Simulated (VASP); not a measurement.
Calculation: PBEsol GGA, VASP's PBE PAW potentials (set 64) (plane waves; VASP 6.6.1).

Input for VASP

INCAR:
```
! general
SYSTEM = K
PREC   = Accurate
ENCUT  = 400
LREAL  = F
LASPH  = T

! electronic loop
EDIFF  = 1E-6
NELM   = 100
ALGO   = Normal

! smearing
ISMEAR = 1
SIGMA  = 0.1

! functional
GGA    = PS

! ions
IBRION = 2
NSW    = 60
ISIF   = 3
EDIFFG = -0.01

! output
LWAVE  = F
LCHARG = F
```

**POSCAR**
```
K
1
   -2.6400000000     2.6400000000     2.6400000000
    2.6400000000    -2.6400000000     2.6400000000
    2.6400000000     2.6400000000    -2.6400000000
K
1
Direct
  0.0000000000   0.0000000000   0.0000000000
```

### KPOINTS
```
Automatic mesh
0
Gamma
9 9 9
0 0 0
```

POTCAR, in this order: K_sv (PBE.64 set). Program: vasp_std.

Output of the run:

### OSZICAR
```
       N       E                     dE             d eps       ncg     rms          rms(c)
DAV:   1     0.374149237249E+02    0.37415E+02   -0.32488E+03   560   0.700E+02
DAV:   2    -0.100692898370E+00   -0.37516E+02   -0.37453E+02   576   0.193E+02
DAV:   3    -0.112613950644E+01   -0.10254E+01   -0.10254E+01   920   0.287E+01
DAV:   4    -0.113734463900E+01   -0.11205E-01   -0.11205E-01   832   0.278E+00
DAV:   5    -0.113748794743E+01   -0.14331E-03   -0.14331E-03   984   0.202E-01    0.195E+00
DAV:   6    -0.113568394937E+01    0.18040E-02   -0.34475E-03   912   0.477E-01    0.126E+00
DAV:   7    -0.113526199119E+01    0.42196E-03   -0.62953E-03   840   0.595E-01    0.872E-02
DAV:   8    -0.113527524407E+01   -0.13253E-04   -0.44139E-04   880   0.269E-01    0.300E-02
DAV:   9    -0.113529102787E+01   -0.15784E-04   -0.18180E-05   856   0.430E-02    0.226E-02
DAV:  10    -0.113528966444E+01    0.13634E-05   -0.60216E-06   848   0.216E-02    0.316E-03
DAV:  11    -0.113528935928E+01    0.30515E-06   -0.14174E-07   528   0.394E-03
   1 F= -.11352894E+01 E0= -.11351499E+01  d E =-.113529E+01
       N       E                     dE             d eps       ncg     rms          rms(c)
DAV:   1    -0.114136948116E+01   -0.60798E-02   -0.15545E-01   568   0.473E+00    0.570E-01
DAV:   2    -0.113706230772E+01    0.43072E-02   -0.13723E-02   624   0.142E+00    0.213E-01
DAV:   3    -0.113568515974E+01    0.13771E-02   -0.50034E-03   800   0.663E-01    0.178E-01
DAV:   4    -0.113579973511E+01   -0.11458E-03   -0.34774E-04   928   0.164E-01    0.510E-02
DAV:   5    -0.113582974340E+01   -0.30008E-04   -0.24426E-04   856   0.107E-01    0.151E-02
DAV:   6    -0.113583279663E+01   -0.30532E-05   -0.48400E-06   936   0.190E-02    0.418E-03
DAV:   7    -0.113583310030E+01   -0.30367E-06   -0.12379E-07   432   0.335E-03
   2 F= -.11358331E+01 E0= -.11356906E+01  d E =-.543741E-03
       N       E                     dE             d eps       ncg     rms          rms(c)
DAV:   1    -0.115724083292E+01   -0.21408E-01   -0.58001E-01   568   0.914E+00    0.107E+00
DAV:   2    -0.114097216047E+01    0.16269E-01   -0.50861E-02   600   0.276E+00    0.407E-01
DAV:   3    -0.113593810160E+01    0.50341E-02   -0.19322E-02   792   0.130E+00    0.338E-01
DAV:   4    -0.113637100212E+01   -0.43290E-03   -0.13594E-03   904   0.351E-01    0.876E-02
DAV:   5    -0.113646310707E+01   -0.92105E-04   -0.82928E-04   848   0.203E-01    0.323E-02
DAV:   6    -0.113647710879E+01   -0.14002E-04   -0.18328E-05   984   0.351E-02    0.725E-03
DAV:   7    -0.113647738488E+01   -0.27609E-06   -0.47519E-07   472   0.645E-03
   3 F= -.11364774E+01 E0= -.11363289E+01  d E =-.118803E-02
       N       E                     dE             d eps       ncg     rms          rms(c)
DAV:   1    -0.122242191849E+01   -0.85945E-01   -0.23861E+00   568   0.185E+01    0.206E+00
DAV:   2    -0.115379280530E+01    0.68629E-01   -0.20661E-01   592   0.563E+00    0.809E-01
DAV:   3    -0.113392847929E+01    0.19864E-01   -0.85747E-02   792   0.274E+00    0.663E-01
DAV:   4    -0.113567732792E+01   -0.17488E-02   -0.56661E-03   808   0.813E-01    0.157E-01
DAV:   5    -0.113600763059E+01   -0.33030E-03   -0.27826E-03   848   0.372E-01    0.762E-02
DAV:   6    -0.113611193467E+01   -0.10430E-03   -0.10878E-04  1056   0.585E-02    0.118E-02
DAV:   7    -0.113611124706E+01    0.68761E-06   -0.25631E-06   616   0.150E-02
   4 F= -.11361112E+01 E0= -.11359501E+01  d E =-.821888E-03
       N       E                     dE             d eps       ncg     rms          rms(c)
DAV:   1    -0.117581750919E+01   -0.39706E-01   -0.11232E+00   576   0.128E+01    0.173E+00
DAV:   2    -0.114628803442E+01    0.29529E-01   -0.10222E-01   688   0.382E+00    0.608E-01
DAV:   3    -0.113584097153E+01    0.10447E-01   -0.30113E-02   768   0.165E+00    0.527E-01
DAV:   4    -0.113636486346E+01   -0.52389E-03   -0.40997E-03   960   0.347E-01    0.192E-01
DAV:   5    -0.113662264309E+01   -0.25778E-03   -0.20708E-03   848   0.289E-01    0.489E-02
DAV:   6    -0.113660831321E+01    0.14330E-04   -0.40921E-05   864   0.537E-02    0.163E-02
DAV:   7    -0.113660630825E+01    0.20050E-05   -0.26427E-06   704   0.128E-02    0.517E-03
DAV:   8    -0.113660593967E+01    0.36858E-06   -0.32888E-07   376   0.443E-03
   5 F= -.11366059E+01 E0= -.11364537E+01  d E =-.131658E-02
```

### OUTCAR
```
------------------------ aborting loop because EDIFF is reached ----------------------------------------
  FORCE on cell =-STRESS in cart. coord.  units (eV):
  Direction    XX          YY          ZZ          XY          YZ          ZX
  --------------------------------------------------------------------------------------
  Total       -0.0038225     -0.0038225     -0.0038225     -0.0000000      0.0000000     -0.0000000
  in kB       -0.0864976     -0.0864976     -0.0864976     -0.0000000      0.0000000     -0.0000000
  external PRESSURE =      -0.0864976 kB  Pullay stress =       0.0000000 kB
  volume of cell :       70.80
      direct lattice vectors                 reciprocal lattice vectors
    -2.606149140  2.606149140  2.606149140     0.000000000  0.191853947  0.191853947
     2.606149140 -2.606149140  2.606149140     0.191853947  0.000000000  0.191853947
     2.606149140  2.606149140 -2.606149140     0.191853947  0.191853947  0.000000000
 POSITION                                       TOTAL-FORCE (eV/Angst)
 -----------------------------------------------------------------------------------
      0.00000      0.00000      0.00000        -0.000000      0.000000      0.000000
 -----------------------------------------------------------------------------------
    total drift:                               -0.000000     -0.000000      0.000000
  FREE ENERGIE OF THE ION-ELECTRON SYSTEM (eV)
  ---------------------------------------------------
  free  energy   TOTEN  =        -1.1366059397 eV

  energy  without entropy=       -1.1361493484  energy(sigma->0) =       -1.13645374

 reached required accuracy - stopping structural energy minimisation
```
(Selected blocks of OUTCAR.)

File CONTCAR:
```
K
   1.00000000000000
    -2.6061491398121901    2.6061491398121901    2.6061491398121901
     2.6061491398121901   -2.6061491398121901    2.6061491398121901
     2.6061491398121901    2.6061491398121901   -2.6061491398121901
  K
     1
Direct
     0.0000000000000000    0.0000000000000000    0.0000000000000000
```

**OUTCAR**
```
 val. band max:       -0.1483972424   @ k =  -0.3333   0.4444   0.1111

 cond. band min:      -0.0392776886   @ k =   0.4444   0.0000   0.0000


 Fermi energy:        -0.0946964071

 k-point     1 :       0.0000    0.0000    0.0000
  band No.  band energies     occupation
      1     -32.0547      2.00000
      2     -15.5611      2.00000
      3     -15.5611      2.00000
      4     -15.5611      2.00000
      5      -2.2982      2.00000
      6       4.2478      0.00000
      7       4.2479      0.00000
      8       4.2479      0.00000

 k-point     2 :       0.1111    0.0000    0.0000
  band No.  band energies     occupation
      1     -32.0541      2.00000
      2     -15.5704      2.00000
      3     -15.5642      2.00000
      4     -15.5611      2.00000
      5      -2.1400      2.00000
      6       3.9912      0.00000
      7       4.0517      0.00000
      8       4.3763      0.00000

 k-point     3 :       0.2222    0.0000    0.0000
  band No.  band energies     occupation
      1     -32.0526      2.00000
      2     -15.5939      2.00000
      3     -15.5720      2.00000
      4     -15.5610      2.00000
      5      -1.6791      2.00000
      6       3.1316      0.00000
      7       3.6567      0.00000
      8       4.7543      0.00000

 k-point     4 :       0.3333    0.0000    0.0000
  band No.  band energies     occupation
      1     -32.0509      2.00000
      2     -15.6203      2.00000
      3     -15.5808      2.00000
      4     -15.5610      2.00000
      5      -0.9550      2.00000
      6       2.0914      0.00000
      7       3.3082      0.00000
      8       5.0372      0.00000

 k-point     5 :       0.4444    0.0000    0.0000
  band No.  band energies     occupation
      1     -32.0498      2.00000
      2     -15.6373      2.00000
      3     -15.5866      2.00000
      4     -15.5610      2.00000
      5      -0.0393      0.20321
      6       1.0341     -0.00000
      7       3.1159      0.00000
...
```

Energy and stress use the plane-wave basis of the starting cell.

The crystal is elemental K in the bcc structure, a metal: the band edges in the log are only the mesh's levels next to the Fermi energy, not a gap. This run relaxes it. Symmetry was kept, so distortions that lower it aren't found.
